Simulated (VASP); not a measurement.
Cu3Au (L1_2) is relaxed at rising pressure, each step from the one before. Symmetry mostly holds the structure type, and other phases were not tried. The mesh follows the cell, and a change of mesh leaves a small step in the series.

```cif
data_AuCu3
_chemical_formula_sum 'Cu3 Au1'
_space_group_name_H-M_alt 'P 1'
_space_group_IT_number 1
_cell_length_a 3.71708
_cell_length_b 3.71708
_cell_length_c 3.71708
_cell_angle_alpha 90.000
_cell_angle_beta 90.000
_cell_angle_gamma 90.000
loop_
_space_group_symop_operation_xyz
  'x, y, z'
loop_
_atom_site_label
_atom_site_type_symbol
_atom_site_fract_x
_atom_site_fract_y
_atom_site_fract_z
_atom_site_occupancy
Cu1 Cu 0.00000 0.50000 0.50000 1
Cu2 Cu 0.50000 0.00000 0.50000 1
Cu3 Cu 0.50000 0.50000 0.00000 1
Au1 Au 0.00000 0.00000 0.00000 1
```

Method: PBEsol GGA, VASP's PBE PAW potentials (set 64) (plane waves; VASP). Settings: 500 eV cut-off, 8×8×8 Γ-centred mesh, first-order Methfessel-Paxton smearing of 0.10 eV, potentials Cu Au.

Unless said otherwise, spin-orbit coupling is left out, though it shifts the bands of the heavy elements here.

```json
[
 {"P (GPa)": "0", "V (Å³/atom)": "12.84", "H − H(0) (eV/atom)": "0.000", "space group": "Pm-3m", "gap on the mesh (eV)": "0.00", "k-mesh": "8×8×8"},
 {"P (GPa)": "5", "V (Å³/atom)": "12.49", "H − H(0) (eV/atom)": "0.396", "space group": "Pm-3m", "gap on the mesh (eV)": "0.00", "k-mesh": "8×8×8"},
 {"P (GPa)": "10", "V (Å³/atom)": "12.19", "H − H(0) (eV/atom)": "0.781", "space group": "Pm-3m", "gap on the mesh (eV)": "0.00", "k-mesh": "8×8×8"},
 {"P (GPa)": "20", "V (Å³/atom)": "11.69", "H − H(0) (eV/atom)": "1.519", "space group": "Pm-3m", "gap on the mesh (eV)": "0.00", "k-mesh": "9×9×9"},
 {"P (GPa)": "30", "V (Å³/atom)": "11.29", "H − H(0) (eV/atom)": "2.236", "space group": "Pm-3m", "gap on the mesh (eV)": "0.00", "k-mesh": "9×9×9"},
 {"P (GPa)": "45", "V (Å³/atom)": "10.81", "H − H(0) (eV/atom)": "3.271", "space group": "Pm-3m", "gap on the mesh (eV)": "0.00", "k-mesh": "9×9×9"}
]
```

Pressures at which the relaxation failed are left out.

The compound is Cu3Au in the L1_2 structure.
